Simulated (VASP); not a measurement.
Level of theory: PBE GGA, VASP's PBE PAW potentials (set 64) (plane waves; VASP).

Input for VASP

POSCAR:
```
Ag
1
    0.0000000000     1.9867440000     2.0858840000
    2.0617260000     0.0000000000     2.0858840000
    2.0617260000     1.9867440000     0.0000000000
Ag
1
Direct
  0.0000000000   0.0000000000   0.0000000000
```

### INCAR
```
! general
SYSTEM  = Ag
PREC    = Accurate
ENCUT   = 400
LREAL   = F
LASPH   = T

! electronic loop
EDIFF   = 1E-6
NELM    = 100
ALGO    = Normal
IMIX    = 1
AMIX    = 0.05
BMIX    = 3.0
LMAXMIX = 4

! smearing
ISMEAR  = 1
SIGMA   = 0.1

! functional
GGA     = PE

! ions
ISIF    = 2

! output
LWAVE   = F
LCHARG  = F
```

**KPOINTS**
```
kpoints
0
gamma
14 14 14
0 0 0
```

POTCAR, in this order: Ag (PBE.64 set). Program: vasp_std.

The resulting files:

### OUTCAR
```
 ion  position               nearest neighbor table
   1  0.000  0.000  0.000-
  LATTYP: Found a face centered orthorhombic cell.
 ALAT       =     3.9734880000
 B/A-ratio  =     1.0377411483
 C/A-ratio  =     1.0499007421
 Subroutine PRICEL returns:
 Original cell was already a primitive cell.
 Subroutine GETGRP returns: Found  8 space group operations
The static configuration has the point symmetry D_2h.
The dynamic configuration has the point symmetry D_2h.
 Subroutine INISYM returns: Found  8 space group operations
 Subroutine IBZKPT returns following result:
 Found    428 irreducible k-points:

 Following reciprocal coordinates:
            Coordinates               Weight
  0.000000  0.000000  0.000000      1.000000
  0.071429  0.000000 -0.000000      8.000000
  0.142857  0.000000 -0.000000      8.000000
  0.214286  0.000000 -0.000000      8.000000
  0.285714  0.000000 -0.000000      8.000000
  0.357143  0.000000 -0.000000      8.000000
  0.428571  0.000000 -0.000000      8.000000
  0.500000  0.000000 -0.000000      4.000000
  0.071429  0.071429  0.000000      2.000000
  0.142857  0.071429  0.000000      8.000000
  0.214286  0.071429 -0.000000      8.000000
  0.285714  0.071429 -0.000000      8.000000
  0.357143  0.071429 -0.000000      8.000000
  0.428571  0.071429 -0.000000      8.000000
  0.500000  0.071429 -0.000000      8.000000
 -0.428571  0.071429  0.000000      8.000000
 -0.357143  0.071429  0.000000      8.000000
 -0.285714  0.071429  0.000000      8.000000
 -0.214286  0.071429  0.000000      8.000000
 -0.142857  0.071429  0.000000      8.000000
 -0.071429  0.071429  0.000000      4.000000
  0.142857  0.142857  0.000000      2.000000
  0.214286  0.142857 -0.000000      8.000000
  0.285714  0.142857  0.000000      8.000000
  0.357143  0.142857 -0.000000      8.000000
  0.428571  0.142857 -0.000000      8.000000
  0.500000  0.142857 -0.000000      8.000000
 -0.428571  0.142857  0.000000      8.000000
 -0.357143  0.142857  0.000000      8.000000
 -0.285714  0.142857  0.000000      8.000000
 -0.214286  0.142857  0.000000      8.000000
 -0.142857  0.142857  0.000000      4.000000
  0.214286  0.214286  0.000000      2.000000
  0.285714  0.214286  0.000000      8.000000
  0.357143  0.214286 -0.000000      8.000000
  0.428571  0.214286 -0.000000      8.000000
  0.500000  0.214286 -0.000000      8.000000
 -0.428571  0.214286  0.000000      8.000000
 -0.357143  0.214286  0.000000      8.000000
 -0.285714  0.214286  0.000000      8.000000
   k-points           NKPTS =    428   k-points in BZ     NKDIM =    428   number of bands    NBANDS=      9
   number of dos      NEDOS =    301   number of ions     NIONS =      1
   total plane-waves  NPLWV =   8000
   dimension x,y,z NGX =    20 NGY =   20 NGZ =   20
   dimension x,y,z NGXF=    40 NGYF=   40 NGZF=   40
   ions per type =               1
   PREC   = accura    normal or accurate (medium, high low for compatibility)
   ISTART =      0    job   : 0-new  1-cont  2-samecut
   ICHARG =      2    charge: 1-file 2-atom 10-const
   ISPIN  =      1    spin polarized calculation?
   LNONCOLLINEAR =      F non collinear calculations
   LSORBIT =      F    spin-orbit coupling
   INIWAV =      1    electr: 0-lowe 1-rand  2-diag
   ENCUT  =  400.0 eV  29.40 Ry    5.42 a.u.   4.70  4.78  4.67*2*pi/ulx,y,z
   NELM   =    100;   NELMIN=  2; NELMDL= -5     # of ELM steps
   EDIFF  = 0.1E-05   stopping-criterion for ELM
   LREAL  =      F    real-space projection
   NLSPLINE    = F    spline interpolate recip. space projectors
...
```

**OSZICAR**
```
...
DAV:  12    -0.283145092886E+01    0.13065E-01   -0.21131E-03  8008   0.502E-01    0.368E+00
DAV:  13    -0.281967641090E+01    0.11775E-01   -0.18591E-03  8003   0.471E-01    0.352E+00
DAV:  14    -0.280905381520E+01    0.10623E-01   -0.16371E-03  8014   0.441E-01    0.336E+00
DAV:  15    -0.279946119934E+01    0.95926E-02   -0.14428E-03  7974   0.414E-01    0.321E+00
DAV:  16    -0.279079084791E+01    0.86704E-02   -0.12728E-03  7997   0.388E-01    0.307E+00
DAV:  17    -0.278294747250E+01    0.78434E-02   -0.11237E-03  7954   0.364E-01    0.293E+00
DAV:  18    -0.277584665419E+01    0.71008E-02   -0.99297E-04  7950   0.342E-01    0.281E+00
DAV:  19    -0.276941348037E+01    0.64332E-02   -0.87806E-04  7938   0.321E-01    0.269E+00
DAV:  20    -0.276358136345E+01    0.58321E-02   -0.77714E-04  7925   0.301E-01    0.257E+00
DAV:  21    -0.275829099549E+01    0.52904E-02   -0.68825E-04  7934   0.283E-01    0.246E+00
DAV:  22    -0.275348945929E+01    0.48015E-02   -0.61002E-04  7922   0.266E-01    0.236E+00
DAV:  23    -0.274912944851E+01    0.43600E-02   -0.54104E-04  7919   0.250E-01    0.226E+00
DAV:  24    -0.274516859927E+01    0.39608E-02   -0.48023E-04  7906   0.235E-01    0.217E+00
DAV:  25    -0.274156891220E+01    0.35997E-02   -0.42651E-04  7911   0.221E-01    0.208E+00
DAV:  26    -0.273829624650E+01    0.32727E-02   -0.37908E-04  7893   0.208E-01    0.199E+00
DAV:  27    -0.273531989465E+01    0.29764E-02   -0.33713E-04  7902   0.196E-01    0.191E+00
DAV:  28    -0.273261219737E+01    0.27077E-02   -0.30004E-04  7867   0.184E-01    0.183E+00
DAV:  29    -0.273014821900E+01    0.24640E-02   -0.26719E-04  7881   0.174E-01    0.175E+00
DAV:  30    -0.272790545592E+01    0.22428E-02   -0.23811E-04  7855   0.164E-01    0.168E+00
DAV:  31    -0.272586358190E+01    0.20419E-02   -0.21233E-04  7860   0.154E-01    0.161E+00
DAV:  32    -0.272400421767E+01    0.18594E-02   -0.18947E-04  7855   0.145E-01    0.155E+00
DAV:  33    -0.272231074112E+01    0.16935E-02   -0.16919E-04  7837   0.137E-01    0.149E+00
DAV:  34    -0.272076810289E+01    0.15426E-02   -0.15117E-04  7839   0.129E-01    0.143E+00
DAV:  35    -0.271936266674E+01    0.14054E-02   -0.13517E-04  7813   0.122E-01    0.137E+00
DAV:  36    -0.271808207424E+01    0.12806E-02   -0.12094E-04  7825   0.115E-01    0.131E+00
DAV:  37    -0.271691511516E+01    0.11670E-02   -0.10828E-04  7812   0.109E-01    0.126E+00
DAV:  38    -0.271585161514E+01    0.10635E-02   -0.97017E-05  7801   0.103E-01    0.121E+00
DAV:  39    -0.271488233692E+01    0.96928E-03   -0.86981E-05  7791   0.970E-02    0.116E+00
DAV:  40    -0.271399888904E+01    0.88345E-03   -0.78036E-05  7787   0.917E-02    0.111E+00
DAV:  41    -0.271319364228E+01    0.80525E-03   -0.70056E-05  7776   0.867E-02    0.107E+00
DAV:  42    -0.271245966243E+01    0.73398E-03   -0.62934E-05  7761   0.820E-02    0.102E+00
DAV:  43    -0.271179064078E+01    0.66902E-03   -0.56574E-05  7790   0.776E-02    0.982E-01
DAV:  44    -0.271118083723E+01    0.60980E-03   -0.50889E-05  7746   0.735E-02    0.942E-01
DAV:  45    -0.271062502274E+01    0.55581E-03   -0.45807E-05  7776   0.695E-02    0.904E-01
DAV:  46    -0.271011844146E+01    0.50658E-03   -0.41260E-05  7761   0.659E-02    0.867E-01
DAV:  47    -0.270965675669E+01    0.46168E-03   -0.37184E-05  7766   0.624E-02    0.832E-01
DAV:  48    -0.270923601891E+01    0.42074E-03   -0.33534E-05  7766   0.591E-02    0.799E-01
DAV:  49    -0.270885262894E+01    0.38339E-03   -0.30261E-05  7768   0.560E-02    0.766E-01
DAV:  50    -0.270850330429E+01    0.34932E-03   -0.27325E-05  7766   0.531E-02    0.735E-01
DAV:  51    -0.270818505330E+01    0.31825E-03   -0.24688E-05  7761   0.504E-02    0.705E-01
DAV:  52    -0.270789514725E+01    0.28991E-03   -0.22320E-05  7756   0.478E-02    0.677E-01
DAV:  53    -0.270763109824E+01    0.26405E-03   -0.20191E-05  7765   0.454E-02    0.649E-01
DAV:  54    -0.270739063363E+01    0.24046E-03   -0.18276E-05  7745   0.431E-02    0.623E-01
DAV:  55    -0.270717168284E+01    0.21895E-03   -0.16552E-05  7740   0.409E-02    0.598E-01
DAV:  56    -0.270697235717E+01    0.19933E-03   -0.14999E-05  7746   0.389E-02    0.573E-01
DAV:  57    -0.270679092780E+01    0.18143E-03   -0.13600E-05  7730   0.369E-02    0.550E-01
DAV:  58    -0.270662582529E+01    0.16510E-03   -0.12338E-05  7718   0.351E-02    0.528E-01
DAV:  59    -0.270647560982E+01    0.15022E-03   -0.11200E-05  7691   0.334E-02    0.506E-01
DAV:  60    -0.270633897007E+01    0.13664E-03   -0.10172E-05  7717   0.317E-02    0.486E-01
DAV:  61    -0.270621471179E+01    0.12426E-03   -0.92435E-06  7678   0.302E-02    0.466E-01
DAV:  62    -0.270610173766E+01    0.11297E-03   -0.84043E-06  7650   0.287E-02    0.447E-01
DAV:  63    -0.270599905429E+01    0.10268E-03   -0.76453E-06  7647   0.274E-02    0.429E-01
DAV:  64    -0.270590575126E+01    0.93303E-04   -0.69579E-06  7500   0.261E-02    0.412E-01
DAV:  65    -0.270582099407E+01    0.84757E-04   -0.63362E-06  7264   0.248E-02    0.395E-01
DAV:  66    -0.270574402703E+01    0.76967E-04   -0.57735E-06  6982   0.237E-02    0.379E-01
DAV:  67    -0.270567415889E+01    0.69868E-04   -0.52662E-06  6788   0.226E-02    0.364E-01
DAV:  68    -0.270561075331E+01    0.63406E-04   -0.48012E-06  6230   0.215E-02    0.349E-01
DAV:  69    -0.270555323805E+01    0.57515E-04   -0.43862E-06  6036   0.206E-02    0.335E-01
DAV:  70    -0.270550108626E+01    0.52152E-04   -0.40028E-06  5563   0.196E-02    0.322E-01
DAV:  71    -0.270545381573E+01    0.47271E-04   -0.36591E-06  5451   0.187E-02    0.309E-01
DAV:  72    -0.270541099193E+01    0.42824E-04   -0.33396E-06  4940   0.179E-02    0.296E-01
DAV:  73    -0.270537221267E+01    0.38779E-04   -0.30544E-06  4950   0.171E-02    0.284E-01
DAV:  74    -0.270533711260E+01    0.35100E-04   -0.27910E-06  4670   0.163E-02    0.273E-01
DAV:  75    -0.270530536148E+01    0.31751E-04   -0.25537E-06  4549   0.156E-02    0.262E-01
DAV:  76    -0.270527665615E+01    0.28705E-04   -0.23363E-06  4426   0.149E-02    0.251E-01
DAV:  77    -0.270525071841E+01    0.25938E-04   -0.21388E-06  4308   0.143E-02    0.241E-01
DAV:  78    -0.270522729616E+01    0.23422E-04   -0.19589E-06  4221   0.136E-02    0.232E-01
DAV:  79    -0.270520615927E+01    0.21137E-04   -0.17948E-06  4233   0.130E-02    0.222E-01
DAV:  80    -0.270518709828E+01    0.19061E-04   -0.16451E-06  4077   0.125E-02    0.213E-01
DAV:  81    -0.270516992384E+01    0.17174E-04   -0.15086E-06  4102   0.120E-02    0.205E-01
DAV:  82    -0.270515446178E+01    0.15462E-04   -0.13838E-06  4028   0.115E-02    0.197E-01
DAV:  83    -0.270514055017E+01    0.13912E-04   -0.12699E-06  4003   0.110E-02    0.189E-01
DAV:  84    -0.270512804989E+01    0.12500E-04   -0.11659E-06  3933   0.105E-02    0.181E-01
DAV:  85    -0.270511682485E+01    0.11225E-04   -0.10708E-06  3951   0.101E-02    0.174E-01
DAV:  86    -0.270510675689E+01    0.10068E-04   -0.98381E-07  3968   0.967E-03    0.167E-01
DAV:  87    -0.270509773809E+01    0.90188E-05   -0.90411E-07  3927   0.927E-03    0.161E-01
DAV:  88    -0.270508966876E+01    0.80693E-05   -0.83133E-07  3891   0.890E-03    0.154E-01
DAV:  89    -0.270508245895E+01    0.72098E-05   -0.76461E-07  3943   0.854E-03    0.148E-01
DAV:  90    -0.270507602652E+01    0.64324E-05   -0.70339E-07  3891   0.820E-03    0.143E-01
DAV:  91    -0.270507029496E+01    0.57316E-05   -0.64744E-07  3896   0.787E-03    0.137E-01
DAV:  92    -0.270506519921E+01    0.50958E-05   -0.59601E-07  3869   0.756E-03    0.132E-01
DAV:  93    -0.270506067655E+01    0.45227E-05   -0.54893E-07  3876   0.726E-03    0.126E-01
DAV:  94    -0.270505666913E+01    0.40074E-05   -0.50568E-07  3875   0.698E-03    0.122E-01
DAV:  95    -0.270505312978E+01    0.35393E-05   -0.46602E-07  3888   0.671E-03    0.117E-01
DAV:  96    -0.270505001057E+01    0.31192E-05   -0.42958E-07  3863   0.645E-03    0.112E-01
DAV:  97    -0.270504726737E+01    0.27432E-05   -0.39612E-07  3867   0.620E-03    0.108E-01
DAV:  98    -0.270504486566E+01    0.24017E-05   -0.36538E-07  3857   0.597E-03    0.104E-01
DAV:  99    -0.270504277053E+01    0.20951E-05   -0.33712E-07  3864   0.574E-03    0.998E-02
DAV: 100    -0.270504094829E+01    0.18222E-05   -0.31115E-07  3858   0.552E-03
   1 F= -.27050409E+01 E0= -.27049914E+01  d E =-.148660E-03
```

File OUTCAR:
```
------------------------ aborting loop EDIFF was not reached (unconverged)  ----------------------------
  FORCE on cell =-STRESS in cart. coord.  units (eV):
  Direction    XX          YY          ZZ          XY          YZ          ZX
  --------------------------------------------------------------------------------------
  Total        0.3029758      0.3903792      0.2359052      0.0000000      0.0000000      0.0000000
  in kB       28.4070111     36.6019488     22.1184662      0.0000000      0.0000000      0.0000000
  external PRESSURE =      29.0424754 kB  Pullay stress =       0.0000000 kB
  volume of cell :       17.09
      direct lattice vectors                 reciprocal lattice vectors
     0.000000000  1.986744000  2.085884000    -0.242515252  0.251668056  0.239706523
     2.061726000  0.000000000  2.085884000     0.242515252 -0.251668056  0.239706523
     2.061726000  1.986744000  0.000000000     0.242515252  0.251668056 -0.239706523
 POSITION                                       TOTAL-FORCE (eV/Angst)
 -----------------------------------------------------------------------------------
      0.00000      0.00000      0.00000         0.000000     -0.000000      0.000000
 -----------------------------------------------------------------------------------
    total drift:                               -0.000000     -0.000000     -0.000000
  FREE ENERGIE OF THE ION-ELECTRON SYSTEM (eV)
  ---------------------------------------------------
  free  energy   TOTEN  =        -2.7050409483 eV

  energy  without entropy=       -2.7048922883  energy(sigma->0) =       -2.70499139
```
(Selected blocks of OUTCAR.)

stdout:
```
...
DAV:  81    -0.270516992384E+01    0.17174E-04   -0.15086E-06  4102   0.120E-02    0.205E-01
DAV:  82    -0.270515446178E+01    0.15462E-04   -0.13838E-06  4028   0.115E-02    0.197E-01
DAV:  83    -0.270514055017E+01    0.13912E-04   -0.12699E-06  4003   0.110E-02    0.189E-01
DAV:  84    -0.270512804989E+01    0.12500E-04   -0.11659E-06  3933   0.105E-02    0.181E-01
DAV:  85    -0.270511682485E+01    0.11225E-04   -0.10708E-06  3951   0.101E-02    0.174E-01
DAV:  86    -0.270510675689E+01    0.10068E-04   -0.98381E-07  3968   0.967E-03    0.167E-01
DAV:  87    -0.270509773809E+01    0.90188E-05   -0.90411E-07  3927   0.927E-03    0.161E-01
DAV:  88    -0.270508966876E+01    0.80693E-05   -0.83133E-07  3891   0.890E-03    0.154E-01
DAV:  89    -0.270508245895E+01    0.72098E-05   -0.76461E-07  3943   0.854E-03    0.148E-01
DAV:  90    -0.270507602652E+01    0.64324E-05   -0.70339E-07  3891   0.820E-03    0.143E-01
DAV:  91    -0.270507029496E+01    0.57316E-05   -0.64744E-07  3896   0.787E-03    0.137E-01
DAV:  92    -0.270506519921E+01    0.50958E-05   -0.59601E-07  3869   0.756E-03    0.132E-01
DAV:  93    -0.270506067655E+01    0.45227E-05   -0.54893E-07  3876   0.726E-03    0.126E-01
DAV:  94    -0.270505666913E+01    0.40074E-05   -0.50568E-07  3875   0.698E-03    0.122E-01
DAV:  95    -0.270505312978E+01    0.35393E-05   -0.46602E-07  3888   0.671E-03    0.117E-01
DAV:  96    -0.270505001057E+01    0.31192E-05   -0.42958E-07  3863   0.645E-03    0.112E-01
DAV:  97    -0.270504726737E+01    0.27432E-05   -0.39612E-07  3867   0.620E-03    0.108E-01
DAV:  98    -0.270504486566E+01    0.24017E-05   -0.36538E-07  3857   0.597E-03    0.104E-01
DAV:  99    -0.270504277053E+01    0.20951E-05   -0.33712E-07  3864   0.574E-03    0.998E-02
DAV: 100    -0.270504094829E+01    0.18222E-05   -0.31115E-07  3858   0.552E-03

 -----------------------------------------------------------------------------
|                                                                             |
|           W    W    AA    RRRRR   N    N  II  N    N   GGGG   !!!           |
|           W    W   A  A   R    R  NN   N  II  NN   N  G    G  !!!           |
|           W    W  A    A  R    R  N N  N  II  N N  N  G       !!!           |
|           W WW W  AAAAAA  RRRRR   N  N N  II  N  N N  G  GGG   !            |
|           WW  WW  A    A  R   R   N   NN  II  N   NN  G    G                |
|           W    W  A    A  R    R  N    N  II  N    N   GGGG   !!!           |
|                                                                             |
|     The electronic self-consistency was not achieved in the given           |
|     number of steps (NELM). The forces and other quantities evaluated       |
|     might not be reliable so examine the results carefully. If you find     |
|     spurious results, we suggest increasing NELM, if you were close to      |
|     convergence or switching to a different ALGO or adjusting the           |
|     density mixing parameters otherwise.                                    |
|                                                                             |
 -----------------------------------------------------------------------------

   1 F= -.27050409E+01 E0= -.27049914E+01  d E =-.148660E-03
```

Convergence was not reached.

The crystal is fcc Ag with its lattice strained to face-centred orthorhombic (Fmmm), with one atom per primitive cell. The cell was not relaxed at this level. The run is one of a series of settings (AMIX = 0.05, BMIX = 3.0, IMIX = 1 against the base run), some of them coarse on purpose.
